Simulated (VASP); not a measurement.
**FeSb: structure and properties in VASP**

Aim: relax FeSb, then compute properties on the relaxed cell. The steps: magnetic order: ferromagnetic, magnetic order: antiferromagnetic within the cell, magnetic order: antiferromagnetic, q = (0, 0, 1/2), magnetic order: antiferromagnetic, q = (1/2, 1/2, 1/2), magnetic order: antiferromagnetic, q = (1/2, 1/2, 0), the orders side by side, full relaxation (PBEsol + U), second relaxation, density, ELF and potential (PBEsol + U), bands along the symmetry lines (PBEsol + U), total and projected DOS (PBEsol + U), zone-centre phonons (PBEsol + U) and electric field gradients (PBEsol + U). The start is a cell from a database of measured crystal structures.

Method: PBEsol, DFT+U (Fe d 5 eV), spin-polarised from a ferromagnetic start; plane waves and PAW (Fe, Sb), in the first sound run; inputs show where later runs differ, in VASP 6.6.1.

The database entry behind the starting cell differs from later determinations by our own check (0.1 to 0.3 % short, probably kX units), so it need not match the best structure at ambient conditions.

## 1. The starting structure

It takes space group P6_3/mmc (No. 194, hexagonal). Conventional cell: a = 4.060 Å, b = 4.060 Å, c = 5.130 Å, α = 90.00°, β = 90.00°, γ = 120.00°. Fe has 2 Fe at 2.56 Å and 6 Sb at 2.67 Å nearest. Sb has 6 Fe at 2.67 Å nearest. Farther neighbours are not listed.

Structure file:

```xyz
4
Lattice="4.0600 0.0000 0.0000 -2.0300 3.5161 0.0000 0.0000 0.0000 5.1300" Properties=species:S:1:pos:R:3 pbc="T T T"
Fe    0.0000    0.0000    0.0000
Fe    0.0000    0.0000    2.5650
Sb    0.0000    2.3440    1.2825
Sb    2.0300    1.1720    3.8475
```

## 2. Magnetic order: ferromagnetic

The properties of a magnet depend on its order, so a few collinear patterns are compared first on the cell as listed, beginning with all moments parallel. PBEsol restores the gradient expansion of exchange and is tuned for the cells of solids. A Hubbard U penalises fractional filling of the localised shell, which semilocal functionals favour.

INCAR

```
SYSTEM = FeSb
PREC = Accurate
ENCUT = 400
EDIFF = 1E-06
NELM = 100
ISMEAR = 0
SIGMA = 0.05
LREAL = .FALSE.
ALGO = Normal
GGA = PS
NBANDS = 25
ISPIN = 2
MAGMOM = 3 3 0 0
LDAU = .TRUE.
LDAUTYPE = 2
LDAUL = 2 -1
LDAUU = 5 0
LDAUJ = 0 0
LDAUPRINT = 1
LASPH = .TRUE.
LMAXMIX = 4
LORBIT = 11
LWAVE = .FALSE.
LCHARG = .FALSE.
KPAR = 8
ISIF = 2
```

POSCAR

```
FeSb
1.0
    4.0600000000      0.0000000000      0.0000000000
   -2.0300000000      3.5160631394      0.0000000000
    0.0000000000      0.0000000000      5.1300000000
Fe Sb
2 2
Direct
    0.0000000000      0.0000000000      0.0000000000
    0.0000000000      0.0000000000      0.5000000000
    0.3333333333      0.6666666667      0.2500000000
    0.6666666667      0.3333333333      0.7500000000
```

KPOINTS

```
Automatic mesh
0
Gamma
6 6 5
0 0 0
```

PAW data sets: Fe and Sb (PBE family, release 64).

Launch:

```bash
> mpirun -np 8 vasp_std
```

The program printed:

```text
[banner, memory and clock lines left out]
running    8 mpi-ranks, on    1 nodes
 distrk:  each k-point on    1 cores,    8 groups
 distr:  one band on    1 cores,    1 groups

 POSCAR found type information on POSCAR FeSb
 POSCAR found :  2 types and       4 ions
|                                                                             |
|           W    W    AA    RRRRR   N    N  II  N    N   GGGG   !!!           |
|           W    W   A  A   R    R  NN   N  II  NN   N  G    G  !!!           |
|           W    W  A    A  R    R  N N  N  II  N N  N  G       !!!           |
|           W WW W  AAAAAA  RRRRR   N  N N  II  N  N N  G  GGG   !            |
|           WW  WW  A    A  R   R   N   NN  II  N   NN  G    G                |
|           W    W  A    A  R    R  N    N  II  N    N   GGGG   !!!           |
|                                                                             |
|     For optimal performance we recommend to set                             |
|       NCORE = 2 up to number-of-cores-per-socket                            |
|     NCORE specifies how many cores store one orbital (NPAR=cpu/NCORE).      |
|     This setting can greatly improve the performance of VASP for DFT.       |
|     The default, NCORE=1 might be grossly inefficient on modern             |
|     multi-core architectures or massively parallel machines. Do your        |
|     Unfortunately you need to use the default for GW and RPA                |
|     calculations (for HF NCORE is supported but not extensively tested      |
|     yet).                                                                   |
|                                                                             |

|                                                                             |
|               ----> ADVICE to this user running VASP <----                  |
|                                                                             |
|     You enforced a specific xc type in the INCAR file but a different       |
|     [... a line on the potential file left out ...]
|     I HOPE YOU KNOW WHAT YOU ARE DOING!                                     |
|                                                                             |

 LDA part: xc-table for (Slater+PW92), standard interpolation
 POSCAR, INCAR and KPOINTS ok, starting setup
 FFT: planning ... GRIDC
 FFT: planning ... GRID_SOFT
 FFT: planning ... GRID
 WAVECAR not read
 entering main loop
       N       E                     dE             d eps       ncg     rms          rms(c)
DAV:   1     0.144037290275E+03    0.14404E+03   -0.88174E+03  2108   0.836E+02
DAV:   2    -0.122836886220E+02   -0.15632E+03   -0.14622E+03  2158   0.210E+02
DAV:   3    -0.202687256844E+02   -0.79850E+01   -0.76873E+01  2675   0.604E+01
DAV:   4    -0.204281374515E+02   -0.15941E+00   -0.15914E+00  2397   0.827E+00
DAV:   5    -0.204327617727E+02   -0.46243E-02   -0.46233E-02  2610   0.151E+00    0.185E+01
DAV:   6    -0.207704646584E+02   -0.33770E+00   -0.22841E+01  2422   0.838E+01    0.197E+01
DAV:   7    -0.190216850956E+02    0.17488E+01   -0.72966E+00  2510   0.470E+01    0.729E+00
DAV:   8    -0.193059315607E+02   -0.28425E+00   -0.85017E-01  2795   0.504E+00    0.439E+00
DAV:   9    -0.194341135573E+02   -0.12818E+00   -0.51475E-01  2817   0.714E+00    0.180E+00
DAV:  10    -0.195064610380E+02   -0.72347E-01   -0.77581E-02  2669   0.231E+00    0.100E+00
DAV:  11    -0.195515882641E+02   -0.45127E-01   -0.71024E-02  2639   0.269E+00    0.646E-01
DAV:  12    -0.195673992228E+02   -0.15811E-01   -0.24424E-02  2757   0.161E+00    0.416E-01
DAV:  13    -0.195757434833E+02   -0.83443E-02   -0.15816E-02  2643   0.112E+00    0.234E-01
DAV:  14    -0.195768070420E+02   -0.10636E-02   -0.32556E-03  2760   0.430E-01    0.896E-02
DAV:  15    -0.195770429063E+02   -0.23586E-03   -0.36519E-04  2654   0.220E-01    0.499E-02
DAV:  16    -0.195770834696E+02   -0.40563E-04   -0.61158E-05  2709   0.955E-02    0.218E-02
DAV:  17    -0.195770989162E+02   -0.15447E-04   -0.25259E-05  2787   0.438E-02    0.111E-02
DAV:  18    -0.195771013208E+02   -0.24046E-05   -0.60523E-06  2676   0.318E-02    0.448E-03
DAV:  19    -0.195771017098E+02   -0.38901E-06   -0.13011E-06  1328   0.116E-02
   1 F= -.19577102E+02 E0= -.19576283E+02  d E =-.163683E-02  mag=     6.2861
```

Wall time 9.6 s (8 MPI ranks of Intel Xeon 6975P-C (Granite Rapids), shared host); peak memory 1.8 GiB; 62 s of CPU time.

The logs omit lines about the potential files and the build; timing stands in the text.

From OUTCAR (step 2):

```text
ion  position               nearest neighbor table
   1  0.000  0.000  0.000-   2 2.56   2 2.56   4 2.67   3 2.67   4 2.67   3 2.67   4 2.67   3 2.67

  LATTYP: Found a hexagonal cell.
 ALAT       =     4.0600000000
 C/A-ratio  =     1.2635467980

 Subroutine GETGRP returns: Found 24 space group operations
 (whereof 12 operations were pure point group operations)

The static configuration has the point symmetry D_3d.
 The point group associated with its full space group is D_6h.

 Found     21 irreducible k-points:

   k-points           NKPTS =     21   k-points in BZ     NKDIM =     21   number of bands    NBANDS=     25

   dimension x,y,z NGX =    28 NGY =   28 NGZ =   36
   dimension x,y,z NGXF=    56 NGYF=   56 NGZF=   72

   ENCUT  =  400.0 eV  29.40 Ry    5.42 a.u.   6.62  6.62  8.37*2*pi/ulx,y,z

   NELECT =      26.0000    total number of electrons

 k-points in reciprocal lattice and weights: Automatic mesh
   0.00000000  0.00000000  0.00000000       0.006
   0.16666667  0.00000000  0.00000000       0.033
   0.33333333  0.00000000  0.00000000       0.033
   0.50000000 -0.00000000  0.00000000       0.017
   0.16666667  0.16666667  0.00000000       0.033
   0.33333333  0.16666667  0.00000000       0.067
   0.33333333  0.33333333  0.00000000       0.011
   0.00000000  0.00000000  0.20000000       0.011
   0.16666667  0.00000000  0.20000000       0.067
[...]
0.33333333  0.16666667  0.40000000       0.133
   0.33333333  0.33333333  0.40000000       0.022

atom =   1  type =  1  l = 2

 onsite density matrix

spin component  1

  0.9470  0.0000 -0.0000  0.0024  0.0000
  0.0000  0.9454  0.0000  0.0000  0.0024
 -0.0000  0.0000  0.9327 -0.0000  0.0000
  0.0024  0.0000 -0.0000  0.9454  0.0000
  0.0000  0.0024  0.0000  0.0000  0.9470

spin component  2

  0.1940 -0.0000 -0.0000 -0.1280  0.0000
 -0.0000  0.1492 -0.0000 -0.0000 -0.1280
 -0.0000 -0.0000  0.8792  0.0000  0.0000
 -0.1280 -0.0000  0.0000  0.1492 -0.0000
  0.0000 -0.1280  0.0000 -0.0000  0.1940

 occupancies and eigenvectors

  o =  0.0417  v =  0.0000  0.0000  0.0000  0.0000  0.0000 -0.6434 -0.0000  0.0000 -0.7656 -0.0000      0.0000  0.0000  0.0000  0.0000  0.0000  0.0000  0.0000  0.0000  0.0000  0.0000
  o =  0.0417  v =  0.0000  0.0000  0.0000  0.0000  0.0000 -0.0000  0.7656 -0.0000 -0.0000  0.6434      0.0000  0.0000  0.0000  0.0000  0.0000  0.0000  0.0000  0.0000  0.0000  0.0000
  o =  0.3016  v =  0.0000  0.0000  0.0000  0.0000  0.0000  0.7656 -0.0000 -0.0000 -0.6434  0.0000      0.0000  0.0000  0.0000  0.0000  0.0000  0.0000  0.0000  0.0000  0.0000  0.0000
  o =  0.3016  v =  0.0000  0.0000  0.0000  0.0000  0.0000 -0.0000 -0.6434 -0.0000  0.0000  0.7656      0.0000  0.0000  0.0000  0.0000  0.0000  0.0000  0.0000  0.0000  0.0000  0.0000
  o =  0.8792  v =  0.0000  0.0000  0.0000  0.0000  0.0000  0.0000 -0.0000  1.0000 -0.0000  0.0000      0.0000  0.0000  0.0000  0.0000  0.0000  0.0000  0.0000  0.0000  0.0000  0.0000
  o =  0.9327  v =  0.0000 -0.0000 -1.0000 -0.0000  0.0000  0.0000  0.0000  0.0000  0.0000  0.0000      0.0000  0.0000  0.0000  0.0000  0.0000  0.0000  0.0000  0.0000  0.0000  0.0000
  o =  0.9437  v = -0.5838  0.0000 -0.0000  0.8119  0.0000  0.0000  0.0000  0.0000  0.0000  0.0000      0.0000  0.0000  0.0000  0.0000  0.0000  0.0000  0.0000  0.0000  0.0000  0.0000
  o =  0.9437  v =  0.0000  0.8119 -0.0000  0.0000 -0.5838  0.0000  0.0000  0.0000  0.0000  0.0000      0.0000  0.0000  0.0000  0.0000  0.0000  0.0000  0.0000  0.0000  0.0000  0.0000
  o =  0.9487  v = -0.8119 -0.0000  0.0000 -0.5838 -0.0000  0.0000  0.0000  0.0000  0.0000  0.0000      0.0000  0.0000  0.0000  0.0000  0.0000  0.0000  0.0000  0.0000  0.0000  0.0000
  o =  0.9487  v =  0.0000 -0.5838 -0.0000  0.0000 -0.8119  0.0000  0.0000  0.0000  0.0000  0.0000      0.0000  0.0000  0.0000  0.0000  0.0000  0.0000  0.0000  0.0000  0.0000  0.0000

atom =   2  type =  1  l = 2

 onsite density matrix

spin component  1

  0.9470 -0.0000 -0.0000 -0.0024  0.0000
 -0.0000  0.9454 -0.0000  0.0000 -0.0024
 -0.0000 -0.0000  0.9327  0.0000  0.0000
 -0.0024  0.0000  0.0000  0.9454 -0.0000
  0.0000 -0.0024  0.0000 -0.0000  0.9470

spin component  2

  0.1940  0.0000 -0.0000  0.1280  0.0000
  0.0000  0.1492  0.0000 -0.0000  0.1280
 -0.0000  0.0000  0.8792 -0.0000  0.0000
  0.1280 -0.0000 -0.0000  0.1492  0.0000
  0.0000  0.1280  0.0000  0.0000  0.1940

 occupancies and eigenvectors

  o =  0.0417  v =  0.0000  0.0000  0.0000  0.0000  0.0000  0.6434 -0.0000 -0.0000 -0.7656  0.0000      0.0000  0.0000  0.0000  0.0000  0.0000  0.0000  0.0000  0.0000  0.0000  0.0000
  o =  0.0417  v =  0.0000  0.0000  0.0000  0.0000  0.0000  0.0000  0.7656  0.0000 -0.0000 -0.6434      0.0000  0.0000  0.0000  0.0000  0.0000  0.0000  0.0000  0.0000  0.0000  0.0000
  o =  0.3016  v =  0.0000  0.0000  0.0000  0.0000  0.0000 -0.7656  0.0000 -0.0000 -0.6434  0.0000      0.0000  0.0000  0.0000  0.0000  0.0000  0.0000  0.0000  0.0000  0.0000  0.0000
  o =  0.3016  v =  0.0000  0.0000  0.0000  0.0000  0.0000 -0.0000 -0.6434  0.0000 -0.0000 -0.7656      0.0000  0.0000  0.0000  0.0000  0.0000  0.0000  0.0000  0.0000  0.0000  0.0000
  o =  0.8792  v =  0.0000  0.0000  0.0000  0.0000  0.0000  0.0000 -0.0000 -1.0000  0.0000 -0.0000      0.0000  0.0000  0.0000  0.0000  0.0000  0.0000  0.0000  0.0000  0.0000  0.0000
  o =  0.9327  v = -0.0000  0.0000 -1.0000 -0.0000  0.0000  0.0000  0.0000  0.0000  0.0000  0.0000      0.0000  0.0000  0.0000  0.0000  0.0000  0.0000  0.0000  0.0000  0.0000  0.0000
  o =  0.9437  v = -0.5838 -0.0000 -0.0000 -0.8119 -0.0000  0.0000  0.0000  0.0000  0.0000  0.0000      0.0000  0.0000  0.0000  0.0000  0.0000  0.0000  0.0000  0.0000  0.0000  0.0000
  o =  0.9437  v = -0.0000  0.8119  0.0000 -0.0000  0.5838  0.0000  0.0000  0.0000  0.0000  0.0000      0.0000  0.0000  0.0000  0.0000  0.0000  0.0000  0.0000  0.0000  0.0000  0.0000
  o =  0.9487  v =  0.8119 -0.0000  0.0000 -0.5838  0.0000  0.0000  0.0000  0.0000  0.0000  0.0000      0.0000  0.0000  0.0000  0.0000  0.0000  0.0000  0.0000  0.0000  0.0000  0.0000
  o =  0.9487  v = -0.0000 -0.5838  0.0000  0.0000  0.8119  0.0000  0.0000  0.0000  0.0000  0.0000      0.0000  0.0000  0.0000  0.0000  0.0000  0.0000  0.0000  0.0000  0.0000  0.0000

 average (electrostatic) potential at core
       1 -41.3914       2 -41.3914       3 -83.8380       4 -83.8380

 E-fermi :   8.5416

 spin component 1
 k-point     1 :       0.0000    0.0000    0.0000
  band No.  band energies     occupation
    ...
     11       3.6296      1.00000
     12       3.6296      1.00000
     13       6.4930      1.00000
     14       8.4858      0.94270
     15       8.4858      0.94270
     16       9.4074      0.00000
     17       9.4074      0.00000
     18      10.8850      0.00000
     19      12.0588      0.00000
     20      12.8316      0.00000
    ...

 k-point     2 :       0.1667    0.0000    0.0000
  band No.  band energies     occupation
    ...
     11       3.6094      1.00000
     12       3.6293      1.00000
     13       6.1574      1.00000
     14       6.3989      1.00000
     15       7.1462      1.00000
     16       8.6975      0.00001
     17      10.5909      0.00000
     18      11.2140      0.00000
     19      12.3970      0.00000
     20      13.3040      0.00000
    ...

 k-point     3 :       0.3333    0.0000    0.0000
  band No.  band energies     occupation
    ...
     12       3.6290      1.00000
     13       4.3635      1.00000
     14       5.8033      1.00000
     15       6.0245      1.00000
     16       7.2171      1.00000
     17       9.3318      0.00000
     18      11.2451      0.00000
     19      11.3307      0.00000
     20      13.6582      0.00000
     21      13.6984      0.00000
    ...

 k-point     4 :       0.5000   -0.0000    0.0000
  band No.  band energies     occupation
    ...
     13       5.2339      1.00000
     14       5.2508      1.00000
     15       5.3255      1.00000
     16       5.7420      1.00000
     17       8.4281      0.99934
     18      10.8953      0.00000
     19      11.3402      0.00000
     20      13.3362      0.00000
     21      13.3449      0.00000
     22      13.7030      0.00000
    ...

 k-point     5 :       0.1667    0.1667    0.0000
  band No.  band energies     occupation
    ...
     11       3.5844      1.00000
     12       3.6336      1.00000
     13       4.6306      1.00000
     14       5.3838      1.00000
     15       6.2206      1.00000
     16       9.2795      0.00000
     17       9.4035      0.00000
     18       9.8995      0.00000
     19      12.4676      0.00000
     20      12.8839      0.00000
    ...

 k-point     6 :       0.3333    0.1667    0.0000
  band No.  band energies     occupation
    ...
     13       4.2199      1.00000
     14       5.3622      1.00000
     15       5.8599      1.00000
     16       7.4105      1.00000
     17       8.2963      1.00000
     18       9.5067      0.00000
     19      11.5749      0.00000
     20      12.1978      0.00000
     21      15.1512      0.00000
     22      15.7905      0.00000
    ...

  Total        5.7675568      5.7675568      6.2021357      0.0000000     -0.0000000     -0.0000000
  in kB      126.1834513    126.1834513    135.6912308      0.0000000     -0.0000000     -0.0000000
  external PRESSURE =     129.3527111 kB  Pullay stress =       0.0000000 kB

  energy-cutoff  :      400.00
  volume of cell :       73.23
      direct lattice vectors                 reciprocal lattice vectors
     4.060000000  0.000000000  0.000000000     0.246305419  0.142204500  0.000000000
    -2.030000000  3.516063139  0.000000000     0.000000000  0.284409000  0.000000000
     0.000000000  0.000000000  5.130000000     0.000000000  0.000000000  0.194931774

 POSITION                                       TOTAL-FORCE (eV/Angst)
 -----------------------------------------------------------------------------------
      0.00000      0.00000      0.00000        -0.000000      0.000000     -0.000000
      0.00000      0.00000      2.56500        -0.000000      0.000000     -0.000000
     -0.00000      2.34404      1.28250         0.000000     -0.000000      0.000000
      2.03000      1.17202      3.84750        -0.000000      0.000000      0.000000
 -----------------------------------------------------------------------------------
    total drift:                               -0.000000      0.000000      0.000000

  FREE ENERGIE OF THE ION-ELECTRON SYSTEM (eV)
  ---------------------------------------------------
  free  energy   TOTEN  =       -19.5771017098 eV

  energy  without entropy=      -19.5754648779  energy(sigma->0) =      -19.57628329

 total charge
# of ion       s       p       d       tot
------------------------------------------
    1        0.423   0.484   6.257   7.164
    2        0.423   0.484   6.257   7.164
    3        1.152   1.336   0.054   2.542
    4        1.152   1.336   0.054   2.542
--------------------------------------------------
tot          3.149   3.641  12.622  19.412

 magnetization (x)
# of ion       s       p       d       tot
------------------------------------------
    1        0.030   0.034   3.147   3.211
    2        0.030   0.034   3.147   3.211
    3        0.029  -0.103   0.002  -0.071
    4        0.029  -0.103   0.002  -0.071
--------------------------------------------------
tot          0.118  -0.138   6.300   6.279

[... 6 further parts left out ...]
```

The k-mesh is coarse for a metal. A U on the itinerant d states of such a compound is hard to justify; it moves the bands at the Fermi level and favours large moments. The PAW data sets were made with PBE, which is usual practice but a small mismatch for other functionals. At this level the cell is under a pressure of 12.9 GPa, so at these settings it is away from equilibrium.

Numbers from this step:

* SCF cycles: 19
* electrons: 26
* bands: 25
* irreducible k-points: 21
* symmetry operations: 24
* free energy (TOTEN): -19.58 eV
* energy at zero smearing: -19.58 eV
* Fermi energy: 8.542 eV
* pressure: 12.94 GPa
* moment of the cell, from the last line of the log: 6.286 μB
* metallic: yes

Spin moment in the PAW sphere by atom:

| atom | spin moment in the PAW sphere (μB) |
| --- | --- |
| Fe1 | 3.21 |
| Fe2 | 3.21 |
| Sb3 | -0.07 |
| Sb4 | -0.07 |

The run ends ferromagnetic with a largest moment of 3.21 μB, and the mesh shows no gap.

(Continued in part 2 of 13.)

[Lines on the potential files, build, host, timing and source positions are cut from VASP's logs without a mark.]

[Logs are printed without paths, hosts, clocks, repeated set-up lines and the standing remarks that a program may print on its own settings, such as how far it seeks lower states.]

[Hosts, paths, dates, database ids (printed as entryN), source tags and the programs' standing remarks are cut or masked in the printed files.]

[A measured line is paired with the nearest computed mode of its activity, which favours agreement.]

[In band tables of VASP the shares of atoms and orbitals are scaled to a sum of 1 inside the atoms' spheres.]
